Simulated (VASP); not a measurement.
A run of VASP 6.6.1:

Contents of POSCAR:

```
CuF2
1.0
    2.9366921300      0.0000000000      0.0000000000
   -1.4683460700      2.5432499900      0.0000000000
    0.0000000000      0.0000000000      4.7374939100
Cu F
1 2
Direct
    0.0000000000      0.0000000000      0.0000000000
    0.3333333333      0.6666666667      0.2520000000
    0.6666666667      0.3333333333      0.7480000000
```

Contents of INCAR.step1:

```
PREC = Accurate
ENCUT = 520
EDIFF = 1E-6
ISMEAR = -1
SIGMA = 0.05
LREAL = False
LASPH = True
NELM = 100
ALGO = Normal
ISIF = 2
LWAVE = False
LCHARG = True
LMAXMIX = 4
LDAU = True
LDAUTYPE = 2
LDAUL = 2 -1
LDAUU = 3 0
LDAUJ = 0 0
LDAUPRINT = 1
NBANDS = 20
```

Contents of KPOINTS.step1:

```
Automatic mesh
0
Gamma
  10 10 6
```

INCAR.step2

```
PREC = Accurate
ENCUT = 520
EDIFF = 1E-6
ISMEAR = -5
SIGMA = 0.05
LREAL = False
LASPH = True
NELM = 100
ALGO = Normal
ISIF = 2
LWAVE = False
LCHARG = False
LMAXMIX = 4
LDAU = True
LDAUTYPE = 2
LDAUL = 2 -1
LDAUU = 3 0
LDAUJ = 0 0
LDAUPRINT = 1
LORBIT = 10
NBANDS = 20
NEDOS = 2001
ICHARG = 11
```

Contents of KPOINTS.step2:

```
Automatic mesh
0
Gamma
  15 15 9
```

Potentials or basis: VASP PAW LDA potentials, release 64 (Cu, F).

Launch:

```bash
$ cat potpaw_LDA.64/Cu/POTCAR potpaw_LDA.64/F/POTCAR > POTCAR
$ cp INCAR.step1 INCAR
$ cp KPOINTS.step1 KPOINTS
$ mpirun -np 1 vasp_std > vasp.out
$ cp INCAR.step2 INCAR
$ cp KPOINTS.step2 KPOINTS
$ mpirun -np 1 vasp_std > vasp.out
```

Hardware: 1 thread of Intel(R) Xeon(R) 6975P-C (Granite Rapids) (shared host).

Question: Estimate the wall time of this run.

Answer: Wall time 42 s on 1 thread of Intel(R) Xeon(R) 6975P-C (Granite Rapids), on a shared host, peak memory 0.24 GiB. Counts: scf iterations 8, k points 211.
